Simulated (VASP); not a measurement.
All values below come from PBEsol GGA, VASP's PBE PAW potentials (set 64) (plane waves; VASP).

VASP ran on this input.

File KPOINTS:
```
Automatic mesh
0
Gamma
4 6 6
0 0 0
```

**INCAR**
```
IBRION  =  2
ISIF  =  3
NELM  =  100   # most electronic steps
PREC  =  Accurate
LASPH  =  .True.   # aspherical one-centre terms
LREAL  =  .False.
LWAVE  =  .False.
LATTICE_CONSTRAINTS  =  .FALSE. .FALSE. .TRUE.
LCHARG  =  .False.
EDIFFG  =  -0.01
GGA  =  PS
SYSTEM  =  Si
ALGO  =  Normal   # blocked Davidson
ISMEAR  =  0   # Gaussian
ENCUT  =  500   # plane-wave cut-off (eV)
NSW  =  30
EDIFF  =  1E-6
SIGMA  =  0.05   # width (eV)
```

POSCAR:
```
Si
1
    5.3031672766     0.0000000000     0.0000000000
    0.0000000000     3.8537688080     0.0000000000
    0.0000000000     0.0000000000     3.8845989585
Si
4
Direct
  0.0000000000   0.0000000000   0.0000000000
  0.2500000000   0.0000000000   0.5000000000
  0.5000000000   0.5000000000   0.5000000000
  0.7500000000   0.5000000000   0.0000000000
```

POTCAR, in this order: Si (PBE.64 set). Program: vasp_std.

The resulting files:

**OSZICAR**
```
       N       E                     dE             d eps       ncg     rms          rms(c)
DAV:   1     0.278824089307E+02    0.27882E+02   -0.59930E+03  1152   0.104E+03
DAV:   2    -0.210544036656E+02   -0.48937E+02   -0.45697E+02  1580   0.138E+02
DAV:   3    -0.233738922429E+02   -0.23195E+01   -0.22725E+01  1508   0.284E+01
DAV:   4    -0.234114290168E+02   -0.37537E-01   -0.37469E-01  1392   0.430E+00
DAV:   5    -0.234123435425E+02   -0.91453E-03   -0.91409E-03  1468   0.571E-01    0.711E+00
DAV:   6    -0.230943841826E+02    0.31796E+00   -0.15221E-01  1332   0.217E+00    0.428E+00
DAV:   7    -0.229509197717E+02    0.14346E+00   -0.29224E-01  1292   0.306E+00    0.258E-01
DAV:   8    -0.229519192713E+02   -0.99950E-03   -0.16292E-02  1352   0.867E-01    0.921E-02
DAV:   9    -0.229520341497E+02   -0.11488E-03   -0.52912E-04  1416   0.158E-01    0.795E-02
DAV:  10    -0.229520757037E+02   -0.41554E-04   -0.11592E-04  1320   0.687E-02    0.327E-02
DAV:  11    -0.229520757317E+02   -0.28023E-07   -0.23282E-06  1300   0.115E-02
   1 F= -.22952076E+02 E0= -.22952052E+02  d E =-.229521E+02
       N       E                     dE             d eps       ncg     rms          rms(c)
DAV:   1    -0.229525731996E+02   -0.49750E-03   -0.49048E-02  1304   0.140E+00    0.137E-01
DAV:   2    -0.229524975914E+02    0.75608E-04   -0.27958E-03  1340   0.383E-01    0.688E-02
DAV:   3    -0.229522992344E+02    0.19836E-03   -0.31237E-04  1332   0.125E-01    0.170E-02
DAV:   4    -0.229522965456E+02    0.26888E-05   -0.78314E-05  1392   0.537E-02    0.113E-02
DAV:   5    -0.229522966631E+02   -0.11747E-06   -0.26821E-06  1108   0.124E-02
   2 F= -.22952297E+02 E0= -.22952280E+02  d E =-.220931E-03
       N       E                     dE             d eps       ncg     rms          rms(c)
DAV:   1    -0.229527996650E+02   -0.50312E-03   -0.98850E-03  1304   0.629E-01    0.616E-02
DAV:   2    -0.229527821849E+02    0.17480E-04   -0.56442E-04  1336   0.172E-01    0.318E-02
DAV:   3    -0.229527398293E+02    0.42356E-04   -0.64561E-05  1308   0.567E-02    0.770E-03
DAV:   4    -0.229527385422E+02    0.12871E-05   -0.15991E-05  1364   0.243E-02    0.487E-03
DAV:   5    -0.229527381181E+02    0.42409E-06   -0.49043E-07   676   0.553E-03
   3 F= -.22952738E+02 E0= -.22952718E+02  d E =-.662386E-03
```

**OUTCAR**
```
------------------------ aborting loop because EDIFF is reached ----------------------------------------
  FORCE on cell =-STRESS in cart. coord.  units (eV):
  Direction    XX          YY          ZZ          XY          YZ          ZX
  --------------------------------------------------------------------------------------
  Total        1.4311566      0.4626301      0.0101655      0.0000000      0.0000000      0.0000000
  in kB       28.9374909      9.3542199      0.2055425      0.0000000      0.0000000      0.0000000
  external PRESSURE =      12.8324178 kB  Pullay stress =       0.0000000 kB
  volume of cell :       79.24
      direct lattice vectors                 reciprocal lattice vectors
     5.303167277  0.000000000  0.000000000     0.188566558  0.000000000  0.000000000
     0.000000000  3.853768808  0.000000000     0.000000000  0.259486246  0.000000000
     0.000000000  0.000000000  3.877179257     0.000000000  0.000000000  0.257919465
 POSITION                                       TOTAL-FORCE (eV/Angst)
 -----------------------------------------------------------------------------------
      0.00223      0.00000      0.00000         0.003920     -0.000000     -0.000000
      1.32356      0.00000      1.93859        -0.003920      0.000000      0.000000
      2.65381      1.92688      1.93859         0.003920     -0.000000     -0.000000
      3.97515      1.92688      0.00000        -0.003920     -0.000000      0.000000
 -----------------------------------------------------------------------------------
    total drift:                                0.000000      0.000000     -0.000000
  FREE ENERGIE OF THE ION-ELECTRON SYSTEM (eV)
  ---------------------------------------------------
  free  energy   TOTEN  =       -22.9527381181 eV

  energy  without entropy=      -22.9526986810  energy(sigma->0) =      -22.95271840

 reached required accuracy - stopping structural energy minimisation
```
(Selected blocks of OUTCAR.)

**CONTCAR**
```
Si
   1.00000000000000
     5.3031672766000000    0.0000000000000000    0.0000000000000000
     0.0000000000000000    3.8537688079999999    0.0000000000000000
     0.0000000000000000    0.0000000000000000    3.8771792574813810
  Si
     4
Direct
     0.0004204140810511    0.0000000000000000    0.0000000000000000
     0.2495795859189489    0.0000000000000000    0.5000000000000000
     0.5004204140810511    0.5000000000000000    0.5000000000000000
     0.7495795859189489    0.5000000000000000    0.0000000000000000
```

The compound is Si in the diamond structure. This is a bulk cell without surfaces, strained like a (110) film: -2 % along the first axis and 0 % along the second, with the third free to relax. The strains are counted from an unstrained cell that is slightly off cubic, an artefact of the coarse k-mesh, so strains from true cubic Si differ somewhat, and the stresses and relaxed length are rough. Symmetry was kept, so distortions that lower it aren't found.
